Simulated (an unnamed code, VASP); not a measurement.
# BeTe (zincblende BeTe) in two plane-wave programs

Wanted: the spread between two codes on one cell, functional and k mesh. The cell is taken from a series of runs on this material, whose earlier steps may have relaxed, scaled, displaced or heated it; both programs get it as it stands.

Method: plane waves, with VASP 6.6.1 beside it; HSE06, in the unnamed code.

### Step 1. The starting structure

It takes space group F-43m (No. 216, cubic). Conventional cell: a = 5.630 Å, b = 5.630 Å, c = 5.630 Å, α = 90.00°, β = 90.00°, γ = 90.00°. Be has 4 Te at 2.44 Å nearest. Te has 4 Be at 2.44 Å nearest. Farther neighbours and most contacts between anions are not listed.

### Step 2. VASP: single point, HSE06

With cell and atoms fixed, the geometry can't cause a difference; cores, projectors, grids and the points listed under the comparison can.

Lines of VASP's logs that name or quote its potential files are left out.

The run reads the wave functions of an earlier VASP run, which isn't shown here.

Input file INCAR:

```
SYSTEM = BeTe
PREC = Accurate
ENCUT = 400
EDIFF = 1E-06
NELM = 100
ISMEAR = 0
SIGMA = 0.01
LREAL = .FALSE.
ALGO = Normal
LHFCALC = .TRUE.
AEXX = 0.25
GGA = PE
HFSCREEN = 0.208
LASPH = .TRUE.
NBANDS = 10
PRECFOCK = Fast
LORBIT = 11
LWAVE = .FALSE.
LCHARG = .FALSE.
KPAR = 8
ISIF = 2
```

Input file POSCAR:

```
BeTe
1.0
    0.0000000000      2.8150000000      2.8150000000
    2.8150000000      0.0000000000      2.8150000000
    2.8150000000      2.8150000000      0.0000000000
Be Te
1 1
Direct
    0.0000000000      0.0000000000      0.0000000000
    0.2500000000      0.2500000000      0.2500000000
```

Input file KPOINTS:

```
Automatic mesh
0
Gamma
6 6 6
0 0 0
```

Potentials, in the order of the species: Be and Te (PBE family, release 64).

Started as:

```sh
> mpirun -np 8 vasp_std
```

Numbers of over 12 decimals in the logs are rounded to 6 here.

What it wrote:

```text
[banner, memory and clock lines left out]
running    8 mpi-ranks, on    1 nodes
 distrk:  each k-point on    1 cores,    8 groups
 distr:  one band on    1 cores,    1 groups

 POSCAR found type information on POSCAR BeTe
 POSCAR found :  2 types and       2 ions
|                                                                             |
|           W    W    AA    RRRRR   N    N  II  N    N   GGGG   !!!           |
|           W    W   A  A   R    R  NN   N  II  NN   N  G    G  !!!           |
|           W    W  A    A  R    R  N N  N  II  N N  N  G       !!!           |
|           W WW W  AAAAAA  RRRRR   N  N N  II  N  N N  G  GGG   !            |
|           WW  WW  A    A  R   R   N   NN  II  N   NN  G    G                |
|           W    W  A    A  R    R  N    N  II  N    N   GGGG   !!!           |
|                                                                             |
|     For optimal performance we recommend to set                             |
|       NCORE = 2 up to number-of-cores-per-socket                            |
|     NCORE specifies how many cores store one orbital (NPAR=cpu/NCORE).      |
|     This setting can greatly improve the performance of VASP for DFT.       |
|     The default, NCORE=1 might be grossly inefficient on modern             |
|     multi-core architectures or massively parallel machines. Do your        |
|     Unfortunately you need to use the default for GW and RPA                |
|     calculations (for HF NCORE is supported but not extensively tested      |
|     yet).                                                                   |
|                                                                             |

 LDA part: xc-table for (Slater+PW92), standard interpolation
 found WAVECAR, reading the header
 POSCAR, INCAR and KPOINTS ok, starting setup
 FFT: planning ... GRIDC
 FFT: planning ... GRID_SOFT
 FFT: planning ... GRID
 reading WAVECAR
 the WAVECAR file was read successfully
 initial charge from wavefunction
 entering main loop
       N       E                     dE             d eps       ncg     rms          rms(c)
DAV:   1    -0.874900878845E+01   -0.87490E+01   -0.10333E+00   336   0.704E+00    0.102E+01
DAV:   2    -0.875253497589E+01   -0.35262E-02   -0.11469E-02   358   0.993E-01    0.646E+00
DAV:   3    -0.875192224569E+01    0.61273E-03   -0.77669E-04   362   0.151E-01    0.394E+00
DAV:   4    -0.875177799288E+01    0.14425E-03   -0.24447E-04   370   0.744E-02    0.236E+00
DAV:   5    -0.875174170045E+01    0.36292E-04   -0.42155E-05   368   0.315E-02    0.141E+00
DAV:   6    -0.875173158298E+01    0.10117E-04   -0.70920E-06   404   0.145E-02    0.843E-01
DAV:   7    -0.875172944387E+01    0.21391E-05   -0.22319E-06   370   0.832E-03    0.501E-01
DAV:   8    -0.875173013403E+01   -0.69016E-06   -0.68594E-07   226   0.499E-03
   1 F= -.87517301E+01 E0= -.87517301E+01  d E =-.170374E-30
```

OUTCAR, selected parts (step 2):

```text
ion  position               nearest neighbor table
   1  0.000  0.000  0.000-   2 2.44   2 2.44   2 2.44   2 2.44
   2  0.250  0.250  0.250-   1 2.44   1 2.44   1 2.44   1 2.44

  LATTYP: Found a face centered cubic cell.
 ALAT       =     5.6300000000

 Subroutine GETGRP returns: Found 24 space group operations
 (whereof 24 operations were pure point group operations)

The static configuration has the point symmetry T_d .

 Found     16 irreducible k-points:

   k-points           NKPTS =     16   k-points in BZ     NKDIM =    216   number of bands    NBANDS=     10

   dimension x,y,z NGX =    28 NGY =   28 NGZ =   28
   dimension x,y,z NGXF=    56 NGYF=   56 NGZF=   56

   ENCUT  =  400.0 eV  29.40 Ry    5.42 a.u.   6.49  6.49  6.49*2*pi/ulx,y,z

   NELECT =       8.0000    total number of electrons

 k-points in reciprocal lattice and weights: Automatic mesh
   0.00000000  0.00000000  0.00000000       0.005
   0.16666667  0.00000000  0.00000000       0.037
   0.33333333  0.00000000  0.00000000       0.037
   0.50000000  0.00000000  0.00000000       0.019
   0.16666667  0.16666667  0.00000000       0.028
   0.33333333  0.16666667  0.00000000       0.111
   0.50000000  0.16666667  0.00000000       0.111
  -0.33333333  0.16666667  0.00000000       0.111
  -0.16666667  0.16666667  0.00000000       0.056
[...]
-0.33333333  0.33333333  0.16666667       0.111
  -0.33333333  0.50000000  0.16666667       0.056

  exchange ACFDT corr.  =         0.00000000  see jH, gK, PRB 81, 115126

 average (electrostatic) potential at core
       1 -32.9921       2 -84.9715

 E-fermi :   4.7084

 k-point     1 :       0.0000    0.0000    0.0000
  band No.  band energies     occupation
      1      -8.8264      2.00000
      2       4.6300      2.00000
      3       4.6300      2.00000
      4       4.6300      2.00000
      5       9.1003      0.00000
      6       9.1003      0.00000
      7       9.1003      0.00000
      8       9.2272      0.00000
      9      13.9978      0.00000
    ...

 k-point     2 :       0.1667    0.0000    0.0000
  band No.  band energies     occupation
      1      -8.5370      2.00000
      2       2.4891      2.00000
      3       4.2306      2.00000
      4       4.2306      2.00000
      5       8.8971      0.00000
      6       9.6768      0.00000
      7       9.6768      0.00000
      8      11.3490      0.00000
      9      14.6371      0.00000
    ...

 k-point     3 :       0.3333    0.0000    0.0000
  band No.  band energies     occupation
      1      -7.8080      2.00000
      2      -0.2540      2.00000
      3       3.6407      2.00000
      4       3.6407      2.00000
      5       8.5838      0.00000
      6      10.1493      0.00000
      7      10.1493      0.00000
      8      13.4803      0.00000
      9      15.0370      0.00000
    ...

  Total       -0.0254267     -0.0254267     -0.0254267      0.0000000      0.0000000      0.0000000
  in kB       -0.9131366     -0.9131366     -0.9131366      0.0000000      0.0000000      0.0000000
  external PRESSURE =      -0.9131366 kB  Pullay stress =       0.0000000 kB

  energy-cutoff  :      400.00
  volume of cell :       44.61
      direct lattice vectors                 reciprocal lattice vectors
     0.000000000  2.815000000  2.815000000    -0.177619893  0.177619893  0.177619893
     2.815000000  0.000000000  2.815000000     0.177619893 -0.177619893  0.177619893
     2.815000000  2.815000000  0.000000000     0.177619893  0.177619893 -0.177619893

 POSITION                                       TOTAL-FORCE (eV/Angst)
 -----------------------------------------------------------------------------------
      0.00000      0.00000      0.00000        -0.000000      0.000000     -0.000000
      1.40750      1.40750      1.40750         0.000000     -0.000000      0.000000
 -----------------------------------------------------------------------------------
    total drift:                                0.000000      0.000001     -0.000000

  FREE ENERGIE OF THE ION-ELECTRON SYSTEM (eV)
  ---------------------------------------------------
  free  energy   TOTEN  =        -8.7517301340 eV

  energy  without entropy=       -8.7517301340  energy(sigma->0) =       -8.75173013

 total charge
# of ion       s       p       d       tot
------------------------------------------
    1        0.368   0.566   0.000   0.934
    2        1.296   2.306   0.034   3.636
--------------------------------------------------
tot          1.664   2.872   0.034   4.569

[... 3 further parts left out ...]
```

The run ends at a pressure of -0.09 GPa.

### Step 3. The unnamed code: single point, HSE06

The unnamed code runs on its default PAW (the set named soft_2) files.

The same cell, functional and mesh now go to the unnamed code, which takes its cutoff from its data sets.

Input file input.yaml:

```yaml
crystal:
  lattice:
    - [0.0, 2.815, 2.815]
    - [2.815, 0.0, 2.815]
    - [2.815, 2.815, 0.0]
  atoms:
    - { symbol: Be, position: [0.0, 0.0, 0.0] }
    - { symbol: Te, position: [0.25, 0.25, 0.25] }
kpoints:
  mp_grid: { grid: [6, 6, 6] }
hamiltonian:
  xc: hse06
scf:
  occupations: { method: fixed }
  convergence: { dr2_threshold: 1.0e-08 }
output:
  eigenvalues: true
checkpoint:
  write: bulk-hse.run
  compress: false
  write_wavefunctions: false
```

Started as:

```sh
> dft run input.yaml --threads 4 --pin off --max-ram 8192MiB --backend cpu --events-out ev --progress --plain --runs-dir out
```

What it wrote:

```text
Engine: dft, aarch64-unknown-linux-gnu
Pseudopotentials: kind: paw
Pseudopotential: Be, paw, valence charge 2, recommended cutoff 420 eV (normal), Be.paw
Pseudopotential: Te, paw, valence charge 16, recommended cutoff 420 eV (normal), Te.paw
Functional definition: HSE06
  parameter a = 0.25
  parameter omega = 0.11/bohr
  exchange = pbe_x - a*pbe_x_sr(omega) + a*exact_x_sr(omega)
  correlation = pbe_c
davidson cushion auto → on  (no smearing: the cushion is to keep the highest requested band from converging to the state above it; pin scf.eigensolver.cushion to override)
Crystal: 2 atoms, lattice volume = 44.613 Å³
Basis set: ecut = 420 eV, 893 PW (Γ)
Bands: 13, of which v1, the nominal top of the filled ones, is band 9 counted from 1 (8 counted from 0)
Symmetry: 24 space group operations
Space group: F-43m (ITA 216), of the structure as read, at distance tolerance 3.5e-5 Å
k-points: 16 of 216 (time reversal used)
Non-local potential: Be, projectors of the file, l = 0: 2, l = 1: 2, l = 2: 1
Non-local potential: Te, projectors of the file, l = 0: 2, l = 1: 2, l = 2: 2, l = 3: 2
PAW form: soft (Blöchl's): semilocal exchange-correlation on the pseudo side does not see the compensation charge
PAW frozen core: Be, regenerated for the run's functional, and the local potential with it (the file was generated under x = pbe(κ = 0.804, μ = 0.219515), c = pbe(β = 0.066725))
PAW frozen core: Te, regenerated for the run's functional, and the local potential with it (the file was generated under x = pbe(κ = 0.804, μ = 0.219515), c = pbe(β = 0.066725))
PAW one-centre angular grid: Be, 110 points (default); XC on 64 Gauss nodes
PAW one-centre angular grid: Te, 590 points (default); XC on 64 Gauss nodes
Initial density: superposition of atomic densities (neutral atoms: chi_scale 0, normalization atom), corrected by the library's trained network
Initial wavefunctions: pseudopotential atomic-orbital guess
Functional: x = pbe(κ = 0.804, μ = 0.219515), c = pbe(β = 0.066725), warm-up for x = pbe(κ = 0.804, μ = 0.219515) + 0.25 (exact − pbe) at short range (hse, ω = 0.207870 Å⁻¹), c = pbe(β = 0.066725); HSE06 as pw.x's `hse` composes it (authors' and Libxc's form: `xc: wpbeh`)
SCF iter   1: F=—  HF=-7073.436217 eV  |F-HF|=—  |Δ(HF+E_count)|=         —  Δρ=4.08e-4  dr2=3.96e-5  ethr=1.77e-3  ⟨swp⟩=2.0  Hψ=1542  notcnv=0
preconditioner: auto → none  [insulator: Δε(μ)=1.986 eV  Ē_g=10.308 eV  n_scr=14 (ndim 8)  ℏωp=15.7 eV  f_vac=0.009]
SCF iter   2: F=-7073.436357 eV  HF=-7073.436322 eV  |F-HF|=3.53e-5  |Δ(HF+E_count)|=   1.05e-4  Δρ=2.02e-4  dr2=6.03e-6  ethr=2.20e-7  ⟨swp⟩=5.2  Hψ=785  notcnv=0
SCF 1 stopped early in 2 iterations: F = -7073.436357 eV  dr2 = 6.03e-6
  greatest PAW one-centre occupation: 0.998 electrons in one spin orbital (limit 2), on the Te atom at site 1 (counted from 0), in its partial waves of l = 2
Initial density: handed on by an earlier stage of this run
Initial wavefunctions: those handed on with the density
Functional: x = pbe(κ = 0.804, μ = 0.219515) + 0.25 (exact − pbe) at short range (hse, ω = 0.207870 Å⁻¹), c = pbe(β = 0.066725); HSE06 as pw.x's `hse` composes it (authors' and Libxc's form: `xc: wpbeh`)
Exchange kernel: α = 0.2500, screened, ω = 0.2079 Å⁻¹, Wigner–Seitz truncation, v(0) = 1046.6124 eV·Å³, q-mesh 6×6×6, nearest image of the exchange supercell L = 23.89 Å, pair-density grid 15×15×15, without the augmentation charges, whose exchange is taken in its separable form by FFT convolution over the k-point mesh (sized by the pseudopotential files, 24×24×24 at the most), smooth part of the exact exchange by density-matrix convolution
Frozen-core exchange: fock
SCF iter   1: F=—  HF=-7078.180925 eV  |F-HF|=—  |Δ(HF+E_count)|=         —  Δρ=3.21e-3  dr2=5.13e-3  ethr=3.35e-7  ⟨swp⟩=8.2  Hψ=1197  notcnv=0
preconditioner: auto → none  [insulator: Δε(μ)=2.639 eV  Ē_g=11.698 eV  n_scr=14 (ndim 8)  ℏωp=15.7 eV  f_vac=0.010]
SCF iter   2: F=—  HF=-7078.179132 eV  |F-HF|=—  |Δ(HF+E_count)|=   1.79e-3  Δρ=1.33e-3  dr2=5.22e-4  ethr=3.35e-7  ⟨swp⟩=4.3  Hψ=834  notcnv=0
SCF iter   3: F=—  HF=-7078.181155 eV  |F-HF|=—  |Δ(HF+E_count)|=   2.02e-3  Δρ=7.71e-4  dr2=1.34e-4  ethr=3.35e-7  ⟨swp⟩=4.0  Hψ=810  notcnv=0
SCF iter   4: F=—  HF=-7078.181126 eV  |F-HF|=—  |Δ(HF+E_count)|=   2.83e-5  Δρ=2.53e-4  dr2=1.62e-5  ethr=3.35e-7  ⟨swp⟩=3.0  Hψ=553  notcnv=0
iter 5 solved again at ethr=2.68e-10 eV; its pass at ethr=6.87e-8 eV (dr2=4.82e-8 eV) is discarded
SCF iter   5: F=-7078.181126 eV  HF=-7078.181126 eV  |F-HF|=1.92e-9  |Δ(HF+E_count)|=   7.42e-7  Δρ=1.63e-5  dr2=2.04e-6  ethr=2.68e-10  ⟨swp⟩=4.1  Hψ=1331  notcnv=0
SCF 2 stopped early in 5 iterations: F = -7078.181126 eV  dr2 = 2.04e-6
hybrid outer 1: dexx = +2.419e-3 eV, tail = 4.92e-5 eV
Exchange kernel: α = 0.2500, screened, ω = 0.2079 Å⁻¹, Wigner–Seitz truncation, v(0) = 1046.6124 eV·Å³, q-mesh 6×6×6, nearest image of the exchange supercell L = 23.89 Å, pair-density grid 15×15×15, without the augmentation charges, whose exchange is taken in its separable form by FFT convolution over the k-point mesh (sized by the pseudopotential files, 24×24×24 at the most), smooth part of the exact exchange by density-matrix convolution
Frozen-core exchange: fock
SCF iter   1: F=—  HF=-7078.181264 eV  |F-HF|=—  |Δ(HF+E_count)|=         —  Δρ=4.94e-5  dr2=1.82e-6  ethr=1.37e-6  ⟨swp⟩=2.1  Hψ=483  notcnv=0
preconditioner: auto → none  [insulator: Δε(μ)=2.658 eV  Ē_g=11.691 eV  n_scr=14 (ndim 8)  ℏωp=15.7 eV  f_vac=0.010]
iter 2 solved again at ethr=5.11e-10 eV; its pass at ethr=8.66e-9 eV (dr2=9.20e-8 eV) is discarded
SCF iter   2: F=—  HF=-7078.181264 eV  |F-HF|=—  |Δ(HF+E_count)|=   2.42e-7  Δρ=1.99e-5  dr2=1.61e-7  ethr=5.11e-10  ⟨swp⟩=2.1  Hψ=1197  notcnv=0
SCF iter   3: F=—  HF=-7078.181264 eV  |F-HF|=—  |Δ(HF+E_count)|=   5.58e-7  Δρ=7.98e-6  dr2=3.04e-8  ethr=5.11e-10  ⟨swp⟩=4.1  Hψ=631  notcnv=0  defer=3
SCF iter   4: F=-7078.181264 eV  HF=-7078.181264 eV  |F-HF|=2.47e-10  |Δ(HF+E_count)|=   1.09e-8  Δρ=1.24e-6  dr2=1.18e-9  ethr=1.53e-10  ⟨swp⟩=3.0  Hψ=562  notcnv=0
SCF 3 converged in 4 iterations: F = -7078.181264 eV  dr2 = 1.18e-9
hybrid outer 2: dexx = +6.878e-7 eV, tail = 1.20e-8 eV, Δε = 2.75e-3 eV (about 8.81e-5 eV left of the loop's levels)
hybrid SCF converged: 2 outer / 9 inner (+2 warm-up), last move |dexx| = 6.88e-7 eV, tail = 1.20e-8 eV
Stability not checked: this state was not tested for a lower state beside it, because the functional holds exact exchange (a hybrid, or Hartree-Fock), whose exchange loop this test does not read (fock_operator; see scf.lower_state_search)
Free energy (F): -7078.181264 eV
Frozen-core exchange: fock
Harris-Foulkes:  -7078.181264 eV  (|F-HF|=2.47e-10)
Internal energy: -7078.181264 eV  (E = F + TS)
E sigma→0 (E₀):  -7078.181264 eV
Fermi energy:    6.973752 eV
--- Per-component energies (eV) ---
  E_band       = -302.690717
  E_kinetic    = 199.582668
  E_local      = -1366.959392  (includes V_loc(G=0)·N_el)
  E_nonlocal   = -306.669493
  E_hartree    = 857.239497
  E_xc         = -116.093111
  E_vxc        = -100.449552  (∫ρ·V_xc dr)
  E_exx        = -47.962664  (= α·E_x^exact, valence–valence)
  E_paw        = -4707.045161  (= ΣΔE_a)
  E_vpaw       = -346.749434  (= ΣTr[D̂ρ^β])
  E_aug_tail   = -0.000230  (compensation charges beyond the density's cutoff)
  E_ewald      = -1590.084102
  E_core_change = -0.189276  (= ΣΔE_core)
  E_smearing   = -0.000000  (= −TS)
  E_closure    = 0.000000  (closes the sum)
  Σ components = -7078.181264   (vs F -7078.181264, Δ=0.00e0)
--- Band table (eV; the first three rows and the last of 16) ---
  k-point 0: bands = [... 5 lower, -6.5226, 6.9738, 6.9738, 6.9738, 11.4441, 11.4441, 11.4441, 11.7669]
  k-point 1: bands = [... 5 lower, -6.2309, 4.8476, 6.5748, 6.5748, 11.3096, 12.0222, 12.0222, 13.7826]
  k-point 2: bands = [... 5 lower, -5.4963, 2.1001, 5.9858, 5.9858, 11.0009, 12.4989, 12.4989, 15.8119]
  k-point 15: bands = [... 5 lower, -4.3960, 1.6849, 3.2927, 3.6407, 11.4813, 12.0801, 15.4263, 15.7432]
```

Run time: 5 s. Hardware: 4 threads of Arm Neoverse V2, shared host; peak memory 1.3 GiB.

### Step 4. Side by side

Known differences besides the potentials themselves: exact exchange at q = 0 is treated differently, which shows on coarse meshes; VASP keeps PBE cores, the unnamed code makes them for the functional; fixed occupations in the unnamed code, narrow Gaussian smearing in VASP; the data sets hold 18 valence electrons in the unnamed code (on its default PAW (the set named soft_2) files) and 8 in VASP; the cutoff is 420 eV in the unnamed code and 400 eV in VASP; VASP takes a coarser grid for exact exchange (PRECFOCK = Fast). Total energies have different zeros and are not compared.

Both answers:

| quantity | unnamed code | VASP | difference |
| --- | --- | --- | --- |
| gap on the k mesh (eV) | 2.658 | 2.635 | +0.023 |

A gap on the mesh is an upper bound, since the band edges may lie between its points.

### Step 5. Outcome

- difference in gap on the k mesh (single point, HSE06): 0.023 eV

What this shows: The difference in gap on the k mesh is 0.023 eV (single point, HSE06), within the 0.08 eV picked in this series as the mark of a large difference. The data sets hold unlike numbers of valence electrons (18 in the unnamed code and 8 in VASP), so part of the differences may come from the potentials. Such differences can come from data sets, numerical settings and the points named under the comparisons, not from the functional's error against experiment.

[Lines on the potential files, build, host, timing and source positions are cut from VASP's logs without a mark.]

[Logs are printed without paths, hosts, clocks, repeated set-up lines and the standing remarks that a program may print on its own settings, such as how far it seeks lower states.]

[Hosts, paths, dates, database ids (printed as entryN), source tags and the programs' standing remarks are cut or masked in the printed files.]

[VASP runs that did not converge can be left out without a line of their own.]
